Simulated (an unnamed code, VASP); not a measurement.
# GaP: VASP beside the unnamed code

One calculation is typed for both programs; each brings its own data sets. How far apart do they land? The cell is generated by rule, not measured, and may not be a known phase. The structure shown is the end of the unnamed-code relaxation below.

Calculated with the unnamed code; plane waves, with VASP 6.6.1 beside it; r2SCAN.

The structure was built from a prototype and need not be the compound's stable phase.

## 1. The structure

The structure is tetragonal, space group I-4m2 (No. 119). The conventional cell has a = 3.981 Å, b = 3.981 Å, c = 5.293 Å, α = 90.00°, β = 90.00°, γ = 90.00°. Nearest to Ga lie 4 P at 2.39 Å. P has 4 Ga at 2.39 Å nearest. Farther neighbours are not listed.

As a file:

```cif
data_structure
_symmetry_space_group_name_H-M 'P 1'
_symmetry_Int_Tables_number 1
_cell_length_a 3.9810
_cell_length_b 3.9810
_cell_length_c 5.2932
_cell_angle_alpha 90.000
_cell_angle_beta 90.000
_cell_angle_gamma 90.000
_cell_volume 83.89
loop_
_atom_site_label
_atom_site_type_symbol
_atom_site_fract_x
_atom_site_fract_y
_atom_site_fract_z
_atom_site_occupancy
Ga1 Ga 0.00000 0.00000 0.00000 1
Ga2 Ga 0.50000 0.50000 0.50000 1
P3 P 0.50000 0.00000 0.25000 1
P4 P 0.00000 0.50000 0.75000 1
```

## 2. The unnamed code: relaxation, r2SCAN

The unnamed code runs on its default PAW (the set named soft_2) files.

This run makes the geometry at which the two programs are then compared.

input.yaml reads:

```yaml
crystal:
  lattice:
    - [3.981, 0.0, 0.0]
    - [0.0, 3.981, 0.0]
    - [0.0, 0.0, 5.4260110657]
  atoms:
    - { symbol: Ga, position: [0.0, 0.0, 0.0] }
    - { symbol: P, position: [0.5, 0.0, 0.25] }
    - { symbol: Ga, position: [0.5, 0.5, 0.5] }
    - { symbol: P, position: [0.0, 0.5, 0.75] }
kpoints:
  mp_grid: { grid: [6, 6, 4] }
scf:
  occupations: { method: fixed }
  max_iter: 120
hamiltonian:
  xc: r2scan
output: {}
relax:
  f_tol: 0.01
  max_steps: 40
  cell: { fix: [a, b, angles] }
```

Command:

```
dft run input.yaml --threads 4 --pin off --max-ram 10240MiB --backend cpu --events-out ev --progress --plain --runs-dir out
```

Numbers of over 12 decimals in the logs are rounded to 6 here.

The program printed:

```text
Engine: dft, aarch64-unknown-linux-gnu
Pseudopotentials: kind: paw
Pseudopotential: Ga, paw, valence charge 13, recommended cutoff 500 eV (meta_gga), Ga.paw
Pseudopotential: P, paw, valence charge 5, recommended cutoff 500 eV (meta_gga), P.paw
Functional definition: r2SCAN
  parameter k0 = 0.174
  parameter k1 = 0.065
  parameter a1 = 4.9479
  exchange = r2scan_x(k0 = k0, k1 = k1, a1 = a1)
  correlation = r2scan_c
Crystal: 4 atoms, lattice volume = 85.993 Å³
Basis set: ecut = 500 eV, 2195 PW (Γ), exchange–correlation on 120×120×160 points (64 copies of the dense FFT grid, shifted against one another)
Bands: 22, of which v1, the nominal top of the filled ones, is band 18 counted from 1 (17 counted from 0)
Symmetry: 16 space group operations
Space group: I-4m2 (ITA 119), of the structure as read, at distance tolerance 4.4e-5 Å
k-points: 30 of 144 (time reversal used)
Non-local potential: Ga, projectors of the file, l = 0: 2, l = 1: 2, l = 2: 3, l = 3: 1
Non-local potential: P, projectors of the file, l = 0: 2, l = 1: 2, l = 2: 2
PAW form: soft (Blöchl's): semilocal exchange-correlation on the pseudo side does not see the compensation charge
PAW frozen core: Ga, regenerated for the run's functional (the file was generated under x = pbe(κ = 0.804, μ = 0.219515), c = pbe(β = 0.066725))
PAW frozen core: P, regenerated for the run's functional (the file was generated under x = pbe(κ = 0.804, μ = 0.219515), c = pbe(β = 0.066725))
PAW one-centre angular grid: Ga, 590 points (default); XC on 160 Gauss nodes
PAW one-centre angular grid: P, 302 points (default); XC on 160 Gauss nodes
Initial density: superposition of atomic densities (neutral atoms: chi_scale 0, normalization atom), corrected by the library's trained network
Initial wavefunctions: pseudopotential atomic-orbital guess
Functional: x = r2scan, c = r2scan; τ floored in thin density (d = 2e-4 eV/Å³)
SCF iter   1: F=—  HF=-9100.855525 eV  |F-HF|=—  |Δ(HF+E_count)|=         —  Δρ=8.59e-3  dr2=3.71e-2  dr2_τ=1.15e-2  ethr=1.77e-3  ⟨swp⟩=5.0  Hψ=2758  notcnv=0  defer=52
preconditioner: auto → Resta (q_TF=auto, 2.360 Å⁻¹)  ε∞=3.7  [insulator: Δε(μ)=1.552 eV  Ē_g=14.517 eV  n_scr=20 (ndim 8)  ℏωp=24.0 eV  f_vac=0.021  ε∞_Penn≈3.7]
SCF iter   2: F=—  HF=-9100.867998 eV  |F-HF|=—  |Δ(HF+E_count)|=   1.25e-2  Δρ=2.11e-3  dr2=2.72e-3  dr2_τ=1.68e-4  ethr=1.03e-4  ⟨swp⟩=2.5  Hψ=1533  notcnv=0  defer=56
SCF iter   3: F=—  HF=-9100.866954 eV  |F-HF|=—  |Δ(HF+E_count)|=   1.04e-3  Δρ=1.94e-3  dr2=1.53e-3  dr2_τ=1.95e-5  ethr=7.57e-6  ⟨swp⟩=2.3  Hψ=1272  notcnv=0  defer=60
SCF iter   4: F=—  HF=-9100.867098 eV  |F-HF|=—  |Δ(HF+E_count)|=   1.44e-4  Δρ=3.01e-4  dr2=6.41e-5  dr2_τ=1.51e-6  ethr=4.26e-6  ⟨swp⟩=2.0  Hψ=720  notcnv=0  defer=60
SCF iter   5: F=—  HF=-9100.867114 eV  |F-HF|=—  |Δ(HF+E_count)|=   1.57e-5  Δρ=6.23e-5  dr2=4.20e-6  dr2_τ=2.12e-7  ethr=1.78e-7  ⟨swp⟩=2.0  Hψ=860  notcnv=0  defer=53
SCF iter   6: F=-9100.867117 eV  HF=-9100.867117 eV  |F-HF|=1.20e-8  |Δ(HF+E_count)|=   2.67e-6  Δρ=8.12e-6  dr2=9.95e-8  dr2_τ=5.57e-9  ethr=2.78e-10  ⟨swp⟩=4.0  Hψ=3229  notcnv=0
SCF 1 converged in 6 iterations: F = -9100.867117 eV  dr2 = 9.95e-8
  greatest PAW one-centre occupation: 0.993 electrons in one spin orbital (limit 2), on the Ga atom at site 2 (counted from 0), in its partial waves of l = 2
relax step   1: F+E_penalty+E_count = -9100.86711670 eV  Δ(F+E_penalty+E_count) = +0.000e0 eV  max|allowed force component| = 1.735e-17 eV/Å  Δτ_max = 0.0000 Å  P = -4.618 GPa  Ω = 85.993 Å³  fix = [a, b, alpha, beta, gamma]  reactions: a -5.508, b -5.508 GPa  (6 SCF iters, dr2 threshold 1.00e-7 eV, accepted)
[...]
relax step   2: F+E_penalty+E_count = -9100.88619289 eV  Δ(F+E_penalty+E_count) = -1.908e-2 eV  max|allowed force component| = 8.327e-17 eV/Å  Δτ_max = 0.0000 Å  P = -3.081 GPa  Ω = 84.090 Å³  energy of the carried Pulay correction = +4.861e-4 eV  fix = [a, b, alpha, beta, gamma]  reactions: a -4.487, b -4.487 GPa  (7 SCF iters, dr2 threshold 4.00e-7 eV, accepted)
[...]
relax step   3: F+E_penalty+E_count = -9100.88640953 eV  Δ(F+E_penalty+E_count) = -2.166e-4 eV  max|allowed force component| = 4.510e-17 eV/Å  Δτ_max = 0.0000 Å  P = -2.909 GPa  Ω = 83.889 Å³  energy of the carried Pulay correction = +5.379e-4 eV  fix = [a, b, alpha, beta, gamma]  reactions: a -4.367, b -4.367 GPa  (5 SCF iters, dr2 threshold 1.83e-7 eV, accepted)
[...]
relax step   4: F+E_penalty+E_count = -9100.88592039 eV  Δ(F+E_penalty+E_count) = +4.891e-4 eV  max|allowed force component| = 5.204e-17 eV/Å  Δτ_max = 0.0000 Å  P = -2.913 GPa  Ω = 83.889 Å³  fix = [a, b, alpha, beta, gamma]  reactions: a -4.369, b -4.369 GPa  stress off target by 1.19e-3 GPa on what of the cell is left free  SCF on the basis re-selected at this cell (its energy is not comparable with the rows above)  (6 SCF iters)
basis re-selected at this cell: Δ(F+E_penalty+E_count) = +4.891e-4 eV, ΔP = -0.004 GPa vs the last step (what re-selecting the basis moved, of the pressure what is left beyond the Pulay correction that the steps carried, after the strain that the cell walked since its last selection, with what the two solves' SCF thresholds leave and, on support functions, any second-order correction that the steps lacked; it is no m [...]
SCF converged after 6 iterations
Free energy (F): -9100.885920 eV
Harris-Foulkes:  -9100.885920 eV  (|F-HF|=9.09e-12)
Internal energy: -9100.885920 eV  (E = F + TS)
E sigma→0 (E₀):  -9100.885920 eV
Fermi energy:    6.672973 eV
--- Per-component energies (eV) ---
  E_band       = -148.189084
  E_kinetic    = 368.625983
  E_local      = -4450.597417  (includes V_loc(G=0)·N_el)
  E_nonlocal   = 920.974230
  E_hartree    = 2057.964290
  E_xc         = -240.713503
  E_vxc        = -247.898677  (∫ρ·V_xc dr)
  E_paw        = -5160.232105  (= ΣΔE_a)
  E_vpaw       = -867.186848  (= ΣTr[D̂ρ^β])
  E_aug_tail   = -0.000092  (compensation charges beyond the density's cutoff)
  E_vtau       = 11.965246  (kinetic-family band-sum trace: ∫τ·v_τ [+ j·A + Jᵃ·Aᵃ] dr)
  E_ewald      = -2595.419482
  E_core_change = -1.487824  (= ΣΔE_core)
  E_smearing   = -0.000000  (= −TS)
  E_closure    = -0.000000  (closes the sum)
  Σ components = -9100.885920   (vs F -9100.885920, Δ=0.00e0)
--- Forces (eV/Å), atoms counted from 1 ---
  atom   1  Ga    -0.00000000     0.00000000     0.00000000
  atom   2  P     -0.00000000    -0.00000000    -0.00000000
  atom   3  Ga    -0.00000000     0.00000000    -0.00000000
  atom   4  P     -0.00000000    -0.00000000    -0.00000000
  max |Σ_I F_I| component: 9.71e-17 eV/Å
--- Stress (GPa, compression-positive) ---
       -4.369291      -0.000000      -0.000000
       -0.000000      -4.369291      -0.000000
       -0.000000       0.000000      -0.001191
  P = ⅓ Tr σ = -2.9133 GPa (-29.133 kbar)
--- Relaxed structure (3 steps of the walk, 3 accepted, 1 SCFs on fresh bases) ---
  F+E_penalty+E_count = -9100.88592039 eV   max|allowed force component| = 5.204e-17 eV/Å   (the final SCF, on the basis selected at the relaxed cell)
  cell:  # Å, volume = 83.8892 Å³
    - [3.981, 0.0, 0]
    - [0.0, 3.981, 0]
    - [0, 0, 5.293240]
  atoms:
    - { symbol: Ga, position: [0, 0, 0] }
    - { symbol: P, position: [0.5, 0, 0.25] }
    - { symbol: Ga, position: [0.5, 0.5, 0.5] }
    - { symbol: P, position: [0, 0.5, 0.750000] }
```

It took 12 s on 4 threads of Arm Neoverse V2, shared host; peak memory 0.56 GiB.

Reading the cycles: dr2 is the Hartree energy of the density residual (eV), the measure of convergence; HF is the Harris–Foulkes estimate of the energy, which meets the free energy F at convergence.

## 3. VASP: single point, r2SCAN

The same cell, functional and mesh now go to VASP, with its own data sets.

Lines of VASP's logs that name or quote its potential files are left out.

INCAR reads:

```
SYSTEM = GaP
PREC = Accurate
ENCUT = 550
EDIFF = 1E-06
NELM = 120
ISMEAR = 0
SIGMA = 0.01
LREAL = .FALSE.
ALGO = Normal
METAGGA = R2SCAN
LASPH = .TRUE.
NBANDS = 24
LORBIT = 11
LWAVE = .FALSE.
LCHARG = .FALSE.
ISIF = 2
GGA_COMPAT = .FALSE.
EFERMI = MIDGAP
LMIXTAU = .TRUE.
KPAR = 2
```

POSCAR reads:

```
GaP
1.0
    3.9810000000      0.0000000000      0.0000000000
    0.0000000000      3.9810000000      0.0000000000
    0.0000000000      0.0000000000      5.2932404162
Ga P
2 2
Direct
    0.0000000000      0.0000000000      0.0000000000
    0.5000000000      0.5000000000      0.5000000000
    0.5000000000      0.0000000000      0.2500000000
    0.0000000000      0.5000000000      0.7500000000
```

KPOINTS reads:

```
Automatic mesh
0
Gamma
6 6 4
0 0 0
```

Potentials, in the order of the species: Ga_d and P (PBE family, release 64).

Command:

```
mpirun -np 2 vasp_std
```

The program printed:

```text
[banner, memory and clock lines left out]
running    2 mpi-ranks, on    1 nodes
 distrk:  each k-point on    1 cores,    2 groups
 distr:  one band on    1 cores,    1 groups

 POSCAR found type information on POSCAR GaP
 POSCAR found :  2 types and       4 ions
|                                                                             |
|               ----> ADVICE to this user running VASP <----                  |
|                                                                             |
|     You enforced a specific xc type in the INCAR file but a different       |
|     [... a line on the potential file left out ...]
|     I HOPE YOU KNOW WHAT YOU ARE DOING!                                     |
|                                                                             |

 LDA part: xc-table for (None), standard interpolation
 POSCAR, INCAR and KPOINTS ok, starting setup
 FFT: planning ... GRIDC
 FFT: planning ... GRID_SOFT
 FFT: planning ... GRID
 WAVECAR not read
 entering main loop
       N       E                     dE             d eps       ncg     rms          rms(c)
DAV:   1     0.216033092867E+03    0.21603E+03   -0.18570E+04  1488   0.231E+03
DAV:   2    -0.211202421573E+02   -0.23715E+03   -0.23063E+03  1608   0.483E+02
DAV:   3    -0.466531396292E+02   -0.25533E+02   -0.25412E+02  1752   0.125E+02
DAV:   4    -0.474021334756E+02   -0.74899E+00   -0.74828E+00  1744   0.234E+01
DAV:   5    -0.474207280142E+02   -0.18595E-01   -0.18590E-01  1792   0.325E+00    0.659E+00
DAV:   6    -0.439713797471E+02    0.34493E+01   -0.15531E+00  2000   0.197E+01    0.420E+00
DAV:   7    -0.419808984307E+02    0.19905E+01   -0.62788E-01  1528   0.725E+00    0.220E+00
DAV:   8    -0.431227933905E+02   -0.11419E+01   -0.97243E-01  1520   0.583E+00    0.739E-01
DAV:   9    -0.426362980671E+02    0.48650E+00   -0.11067E-01  1544   0.307E+00    0.585E-01
DAV:  10    -0.428305653203E+02   -0.19427E+00   -0.82442E-02  1464   0.218E+00    0.350E-01
DAV:  11    -0.428268819092E+02    0.36834E-02   -0.12037E-01  1472   0.261E+00    0.788E-02
DAV:  12    -0.428425028304E+02   -0.15621E-01   -0.86129E-03  1720   0.767E-01    0.161E-01
DAV:  13    -0.428312712339E+02    0.11232E-01   -0.23665E-02  1480   0.115E+00    0.158E-01
DAV:  14    -0.428424698193E+02   -0.11199E-01   -0.67787E-03  1536   0.575E-01    0.699E-02
DAV:  15    -0.428454831507E+02   -0.30133E-02   -0.22844E-03  1536   0.436E-01    0.794E-02
DAV:  16    -0.428455376313E+02   -0.54481E-04   -0.71197E-05  1728   0.707E-02    0.704E-02
DAV:  17    -0.428456678202E+02   -0.13019E-03   -0.33031E-05  1608   0.436E-02    0.663E-02
DAV:  18    -0.428457127253E+02   -0.44905E-04   -0.33527E-05  1608   0.414E-02    0.416E-02
DAV:  19    -0.428457218072E+02   -0.90820E-05   -0.44542E-06  1392   0.170E-02    0.183E-02
DAV:  20    -0.428457176450E+02    0.41622E-05   -0.74175E-07  1112   0.863E-03    0.118E-02
DAV:  21    -0.428457238106E+02   -0.61656E-05   -0.47196E-06  1384   0.160E-02    0.142E-03
DAV:  22    -0.428457255580E+02   -0.17474E-05   -0.29491E-06  1376   0.129E-02    0.295E-03
DAV:  23    -0.428457257412E+02   -0.18323E-06   -0.25618E-07   832   0.571E-03
   1 F= -.42845726E+02 E0= -.42845726E+02  d E =0.000000E+00
```

From OUTCAR (step 3):

```text
ion  position               nearest neighbor table
   1  0.000  0.000  0.000-   3 2.39   4 2.39   4 2.39   3 2.39
   2  0.500  0.500  0.500-   3 2.39   4 2.39   3 2.39   4 2.39
   3  0.500  0.000  0.250-   1 2.39   2 2.39   2 2.39   1 2.39
   4  0.000  0.500  0.750-   1 2.39   2 2.39   1 2.39   2 2.39

  LATTYP: Found a simple tetragonal cell.
 ALAT       =     3.9810000000
 C/A-ratio  =     1.3296258267

 Subroutine GETGRP returns: Found  8 space group operations
 (whereof  8 operations were pure point group operations)

The static configuration has the point symmetry D_2d.

 Found     30 irreducible k-points:

   k-points           NKPTS =     30   k-points in BZ     NKDIM =     30   number of bands    NBANDS=     24

   dimension x,y,z NGX =    30 NGY =   30 NGZ =   40
   dimension x,y,z NGXF=    60 NGYF=   60 NGZF=   80

   ENCUT  =  550.0 eV  40.42 Ry    6.36 a.u.   7.61  7.61 10.12*2*pi/ulx,y,z

   NELECT =      36.0000    total number of electrons

 k-points in reciprocal lattice and weights: Automatic mesh
   0.00000000  0.00000000  0.00000000       0.007
   0.16666667  0.00000000  0.00000000       0.028
   0.33333333  0.00000000  0.00000000       0.028
   0.50000000  0.00000000  0.00000000       0.014
   0.16666667  0.16666667  0.00000000       0.028
   0.33333333  0.16666667  0.00000000       0.056
   0.50000000  0.16666667  0.00000000       0.028
   0.33333333  0.33333333  0.00000000       0.028
   0.50000000  0.33333333  0.00000000       0.028
[...]
0.50000000  0.33333333  0.50000000       0.028
   0.50000000  0.50000000  0.50000000       0.007

 average (electrostatic) potential at core
       1 -70.5158       2 -70.5158       3 -86.7891       4 -86.7891

 E-fermi :   4.9979

 k-point     1 :       0.0000    0.0000    0.0000
  band No.  band energies     occupation
    ...
     14       1.1619      2.00000
     15       1.1619      2.00000
     16       3.9966      2.00000
     17       3.9966      2.00000
     18       4.3203      2.00000
     19       5.8223      0.00000
     20       5.8349      0.00000
     21       6.1108      0.00000
     22       8.2286      0.00000
     23       8.3812      0.00000
    ...

 k-point     2 :       0.1667    0.0000    0.0000
  band No.  band energies     occupation
    ...
     14       0.5295      2.00000
     15       1.3539      2.00000
     16       2.3953      2.00000
     17       3.6569      2.00000
     18       3.8511      2.00000
     19       6.0263      0.00000
     20       7.0039      0.00000
     21       7.3582      0.00000
     22       8.5982      0.00000
     23       8.6517      0.00000
    ...

 k-point     3 :       0.3333    0.0000    0.0000
  band No.  band energies     occupation
    ...
     14       0.2604      2.00000
     15       0.3457      2.00000
     16       1.8910      2.00000
     17       2.2771      2.00000
     18       3.3794      2.00000
     19       6.5717      0.00000
     20       7.4111      0.00000
     21       9.2418      0.00000
     22       9.4816      0.00000
     23      10.0792      0.00000
    ...

  Total       -2.3432475     -2.3432475     -0.0274772      0.0000000      0.0000000      0.0000000
  in kB      -44.7530635    -44.7530635     -0.5247799      0.0000000      0.0000000      0.0000000
  external PRESSURE =     -30.0103023 kB  Pullay stress =       0.0000000 kB

  energy-cutoff  :      550.00
  volume of cell :       83.89
      direct lattice vectors                 reciprocal lattice vectors
     3.981000000  0.000000000  0.000000000     0.251193168  0.000000000  0.000000000
     0.000000000  3.981000000  0.000000000     0.000000000  0.251193168  0.000000000
     0.000000000  0.000000000  5.293240416     0.000000000  0.000000000  0.188920193

 POSITION                                       TOTAL-FORCE (eV/Angst)
 -----------------------------------------------------------------------------------
      0.00000      0.00000      0.00000         0.000000     -0.000000      0.000000
      1.99050      1.99050      2.64662        -0.000000      0.000000      0.000000
      1.99050      0.00000      1.32331        -0.000000      0.000000      0.000000
      0.00000      1.99050      3.96993        -0.000000      0.000000     -0.000000
 -----------------------------------------------------------------------------------
    total drift:                                0.000000      0.000000      0.000000

  FREE ENERGIE OF THE ION-ELECTRON SYSTEM (eV)
  ---------------------------------------------------
  free  energy   TOTEN  =       -42.8457257412 eV

  energy  without entropy=      -42.8457257412  energy(sigma->0) =      -42.84572574

 total charge
# of ion       s       p       d       tot
------------------------------------------
    1        0.828   0.806  10.010  11.644
    2        0.828   0.806  10.010  11.644
    3        1.011   1.517   0.000   2.528
    4        1.011   1.517   0.000   2.528
--------------------------------------------------
tot          3.677   4.646  20.020  28.344

[... 3 further parts left out ...]
```

The run ends at a pressure of -3.00 GPa.

## 4. Comparison

Known differences besides the potentials themselves: VASP keeps PBE cores, the unnamed code makes them for the functional; fixed occupations in the unnamed code, narrow Gaussian smearing in VASP; the cutoff is 500 eV in the unnamed code and 550 eV in VASP; the unnamed code's pressure holds a Pulay correction, VASP's none. Total energies have different zeros and are not compared.

The two programs side by side:

```
              quantity  unnamed  VASP  difference
        pressure (GPa)   -2.91  -3.00       +0.09
gap on the k mesh (eV)   1.348  1.355      -0.008
```

A gap on the mesh is an upper bound, since the band edges may lie between its points.

## 5. What came out

* difference in gap on the k mesh (single point, r2SCAN): -0.0076 eV

The difference in gap on the k mesh is -0.0076 eV (single point, r2SCAN), within the 0.08 eV picked in this series as the mark of a large difference. Such differences can come from data sets, numerical settings and the points named under the comparisons, not from the functional's error against experiment.

[Lines on the potential files, build, host, timing and source positions are cut from VASP's logs without a mark.]

[Logs are printed without paths, hosts, clocks, repeated set-up lines and the standing remarks that a program may print on its own settings, such as how far it seeks lower states.]

[Hosts, paths, dates, database ids (printed as entryN), source tags and the programs' standing remarks are cut or masked in the printed files.]

[VASP runs that did not converge can be left out without a line of their own.]
